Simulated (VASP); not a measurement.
# CrBiS3 (Pm-3m) in VASP: single point with PBE

Aim: the single point of CrBiS3 with PBE.

All numbers are computed with VASP 6.6.1; they aren't measurements. Logs are shortened: lines on timing, memory, paths and dates and some standing lists are left out, and cuts for length are marked.

## 1. The cell of the first run

The structure is cubic, space group Pm-3m (No. 221). The conventional cell has a = 4.574 Å, b = 4.574 Å, c = 4.574 Å, α = 90.00°, β = 90.00°, γ = 90.00°. Within 4.3 Å of Bi (site symmetry m-3m) lie 12 S at 3.23 Å and 8 Cr at 3.96 Å. Within 3.0 Å of Cr (site symmetry m-3m) lie 6 S at 2.29 Å. S (site symmetry 4/mmm) has 2 Cr at 2.29 Å within 3.0 Å.

## 2. Single point, PBE

INCAR reads:

```
SYSTEM = CrBiS3
PREC     = Accurate       ! precision mode
ENCUT    = 520            ! plane-wave cutoff, eV
EDIFF    = 1E-6           ! SCF threshold, eV
ISMEAR   = 0              ! smearing method
SIGMA    = 0.08           ! smearing width, eV
LREAL    = .False.        ! projectors in reciprocal space
LASPH    = .True.         ! aspherical terms in the spheres
NELM     = 60             ! most SCF steps
ALGO     = Normal         ! electronic algorithm
ISIF     = 2              ! what is computed and relaxed
LWAVE    = .False.        ! write WAVECAR
LCHARG   = .False.        ! write CHGCAR
GGA      = PE             ! functional
NBANDS   = 30             ! bands
```

KPOINTS reads:

```
Automatic mesh
0
Gamma
  6 6 6
  0 0 0
```

POSCAR reads:

```
CrBiS3
1.0
   -4.5743422900      0.0000000000      0.0000000000
    0.0000000000      0.0000000000     -4.5743422900
    0.0000000000     -4.5743422900      0.0000000000
Bi Cr S
1 1 3
Direct
    0.0000000000      0.0000000000      0.0000000000
    0.5000000000      0.5000000000      0.5000000000
    0.5000000000      0.5000000000      0.0000000000
    0.5000000000      0.0000000000      0.5000000000
    0.0000000000      0.5000000000      0.5000000000
```

Potentials or basis: VASP PAW PBE potentials, release 64 (Bi_d, Cr_pv, S).

Started as:

```sh
> cat potpaw_PBE.64/Bi_d/POTCAR potpaw_PBE.64/Cr_pv/POTCAR potpaw_PBE.64/S/POTCAR > POTCAR
> mpirun -np 1 vasp_std > vasp.out
```

OUTCAR:

```text
SYSTEM = CrBiS3
   PREC = Accurate
   ENCUT = 520
   EDIFF = 1E-6
   ISMEAR = 0
   LREAL = .False.
   LASPH = .True.
   NELM = 60
   ISIF = 2
   GGA = PE

 ion  position               nearest neighbor table
   1  0.000  0.000  0.000-   3 3.23   4 3.23   5 3.23   4 3.23   5 3.23   3 3.23   5 3.23   5 3.23
                             3 3.23   4 3.23   4 3.23   3 3.23
   2  0.500  0.500  0.500-   3 2.29   4 2.29   5 2.29   3 2.29   4 2.29   5 2.29
   3  0.500  0.500  0.000-   2 2.29   2 2.29   1 3.23   1 3.23   1 3.23   1 3.23
   4  0.500  0.000  0.500-   2 2.29   2 2.29   1 3.23   1 3.23   1 3.23   1 3.23
   5  0.000  0.500  0.500-   2 2.29   2 2.29   1 3.23   1 3.23   1 3.23   1 3.23

  LATTYP: Found a simple cubic cell.
 ALAT       =     4.5743422900

  Lattice vectors:

 A1 = (  -4.5743422900,   0.0000000000,   0.0000000000)
 A2 = (   0.0000000000,   0.0000000000,  -4.5743422900)
 A3 = (   0.0000000000,  -4.5743422900,   0.0000000000)

Analysis of symmetry for initial positions (statically):
=====================================================================
 Subroutine PRICEL returns:
 Original cell was already a primitive cell.

 Routine SETGRP: Setting up the symmetry group for a
 simple cubic supercell.

 Subroutine GETGRP returns: Found 48 space group operations
 (whereof 48 operations were pure point group operations)
 out of a pool of 48 trial point group operations.

The static configuration has the point symmetry O_h .

Analysis of symmetry for dynamics (positions and initial velocities):
=====================================================================
 Subroutine PRICEL returns:
 Original cell was already a primitive cell.

 Routine SETGRP: Setting up the symmetry group for a
 simple cubic supercell.

 Subroutine GETGRP returns: Found 48 space group operations
 (whereof 48 operations were pure point group operations)
 out of a pool of 48 trial point group operations.

The dynamic configuration has the point symmetry O_h .

 Subroutine INISYM returns: Found 48 space group operations
 (whereof 48 operations are pure point group operations),
 and found     1 'primitive' translations

----------------------------------------------------------------------------------------

                                     Primitive cell

  volume of cell :      95.7163

[... 88 lines left out ...]
   NELM   =     60;   NELMIN=  2; NELMDL= -5     # of ELM steps
   EDIFF  = 0.1E-05   stopping-criterion for ELM
   LREAL  =      F    real-space projection
   EDIFFG = 0.1E-04   stopping-criterion for IOM
   NSW    =      0    number of steps for IOM
   IBRION =     -1    ionic relax: 0-MD 1-quasi-New 2-CG
   NFREE  =      0    steps in history (QN), initial steepest desc. (CG)
   ISIF   =      2    stress and relaxation
   ISYM   =      2    0-nonsym 1-usesym 2-fastsym
   POTIM  = 0.5000    time-step for ionic-motion
   TEBEG  =    0.0;   TEEND  =   0.0 temperature during run
   PSTRESS=    0.0 pullay stress
   NELECT =      45.0000    total number of electrons
   NUPDOWN=      -1.0000    fix difference up-down
   EMIN   =  10.00;   EMAX   =-10.00  energy-range for DOS
   EFERMI =   0.00;   METHOD = LEGACY
   ISMEAR =     0;   SIGMA  =   0.08  broadening in eV -4-tet -1-fermi 0-gaus
   EFERMI_NEDOS =   21; number of points for ismear=-14 and -15
   IALGO  =     38    algorithm
   IMIX   =      4    mixing-type and parameters
     AMIX     =   0.40;   BMIX     =  1.00
     AMIX_MAG =   1.60;   BMIX_MAG =  1.00
  volume/ion in A,a.u.               =      19.14       129.19
  Fermi-wavevector in a.u.,A,eV,Ry     =   1.272967  2.405558 22.047479  1.620444
  Thomas-Fermi vector in A             =   2.405816
   LORBIT       =      0    0 simple, 1 ext, 2 COOP (PROOUT), +10 PAW based schemes
   GGA     = PE    functional components
   LHFCALC =     F    Hartree Fock is set to
   AEXX    =    0.0000 exact exchange contribution
   IVDW    =     0    specifies the selected vdW correction
   LEPSILON=     F    determine dielectric tensor
   LRPA    =     F    only Hartree local field effects (RPA)
 non-spin polarized calculation
 Gauss-broadening in eV      SIGMA  =   0.08
  energy-cutoff  :      520.00
  volume of cell :       95.72
 maximum number of plane-waves:      2601
 NGX is ok and might be reduce to    36
   NGX = 17   NGY = 17   NGZ = 17

 number of electron      44.9999998 magnetization

 Free energy of the ion-electron system (eV)
  ---------------------------------------------------
  ext. energy  EPLUGINS =         0.00000000
  ---------------------------------------------------
  free energy    TOTEN  =       -25.55773454 eV

  energy without entropy =      -25.52100415  energy(sigma->0) =      -25.53936934

 E-fermi :   7.3129     XC(G=0): -10.7533

 val. band max:        7.3125654451   @ k =   0.3333   0.3333   0.1667
 cond. band min:       7.3493523893   @ k =   0.5000   0.3333   0.3333
 fundamental gap:      0.0367869442
 Fermi energy:         7.3128915309

 k-point     1 :       0.0000    0.0000    0.0000
  band No.  band energies     occupation
      1     -36.1824      2.00000
      2     -36.1824      2.00000
      3     -36.1824      2.00000
      4     -16.2455      2.00000
      5     -16.2455      2.00000
      6     -16.2345      2.00000
[... 649 lines left out ...]
     29      11.9944      0.00000
     30      13.7252      0.00000

------------------------ aborting loop because EDIFF is reached ----------------------------------------

  FORCE on cell =-STRESS in cart. coord.  units (eV):
  Direction    XX          YY          ZZ          XY          YZ          ZX
  --------------------------------------------------------------------------------------
  -------------------------------------------------------------------------------------
  Total       -0.0245051     -0.0245051     -0.0245051      0.0000000      0.0000000     -0.0000000
  in kB       -0.4101858     -0.4101858     -0.4101858      0.0000000      0.0000000     -0.0000000
  external PRESSURE =      -0.4101858 kB  Pullay stress =       0.0000000 kB

 VOLUME and BASIS-vectors are now :
 -----------------------------------------------------------------------------
  energy-cutoff  :      520.00
  volume of cell :       95.72
      direct lattice vectors                 reciprocal lattice vectors
    -4.574342290  0.000000000  0.000000000    -0.218610663  0.000000000  0.000000000
     0.000000000  0.000000000 -4.574342290     0.000000000  0.000000000 -0.218610663
     0.000000000 -4.574342290  0.000000000     0.000000000 -0.218610663  0.000000000

 POSITION                                       TOTAL-FORCE (eV/Angst)
 -----------------------------------------------------------------------------------
      0.00000      0.00000      0.00000         0.000000      0.000000      0.000000
     -2.28717     -2.28717     -2.28717         0.000000      0.000000      0.000000
     -2.28717      0.00000     -2.28717         0.000000      0.000000      0.000000
     -2.28717     -2.28717      0.00000         0.000000      0.000000      0.000000
      0.00000     -2.28717     -2.28717         0.000000      0.000000      0.000000
 -----------------------------------------------------------------------------------
    total drift:                               -0.000000     -0.000000     -0.000000

  FREE ENERGIE OF THE ION-ELECTRON SYSTEM (eV)
  ---------------------------------------------------
  free  energy   TOTEN  =       -25.5577345388 eV

  energy  without entropy=      -25.5210041479  energy(sigma->0) =      -25.53936934
```

OSZICAR:

```text
N       E                     dE             d eps       ncg     rms          rms(c)
DAV:   1     0.468596827050E+03    0.46860E+03   -0.22388E+04  1224   0.159E+03
DAV:   2     0.229277671824E+02   -0.44567E+03   -0.42934E+03  1206   0.445E+02
DAV:   3    -0.280062395612E+02   -0.50934E+02   -0.47594E+02  1568   0.145E+02
DAV:   4    -0.301792962870E+02   -0.21731E+01   -0.21507E+01  1386   0.300E+01
DAV:   5    -0.302633610488E+02   -0.84065E-01   -0.84030E-01  1852   0.643E+00    0.220E+01
DAV:   6    -0.508028852653E+02   -0.20540E+02   -0.15676E+02  1296   0.649E+01    0.572E+01
DAV:   7    -0.255108089090E+02    0.25292E+02   -0.67733E+01  1304   0.725E+01    0.805E+00
DAV:   8    -0.256280876004E+02   -0.11728E+00   -0.44088E+00  1420   0.932E+00    0.440E+00
DAV:   9    -0.255816176635E+02    0.46470E-01   -0.58476E-01  1356   0.548E+00    0.229E+00
DAV:  10    -0.255749312544E+02    0.66864E-02   -0.31500E-01  1458   0.313E+00    0.149E+00
DAV:  11    -0.255587690602E+02    0.16162E-01   -0.94237E-02  1426   0.198E+00    0.677E-01
DAV:  12    -0.255577355819E+02    0.10335E-02   -0.81535E-03  1468   0.616E-01    0.183E-01
DAV:  13    -0.255577407658E+02   -0.51839E-05   -0.58538E-04  1736   0.143E-01    0.761E-02
DAV:  14    -0.255577373411E+02    0.34247E-05   -0.43932E-05  1534   0.412E-02    0.318E-02
DAV:  15    -0.255577345951E+02    0.27460E-05   -0.99756E-06  1286   0.181E-02    0.911E-03
DAV:  16    -0.255577345388E+02    0.56366E-07   -0.23260E-06  1054   0.113E-02
   1 F= -.25557735E+02 E0= -.25539369E+02  d E =-.367304E-01
```

Run time: 66 s. Hardware: 1 thread of AMD EPYC 7R13 (Zen 3), shared host; peak memory 0.2 GiB.

Results:

| Quantity | Value |
| --- | --- |
| Free energy | -25.5577 eV |
| Pressure | 0.0 GPa |

Caveat: spin-orbit coupling is left out, which moves the levels of the heavy elements; the run has no spin polarisation.
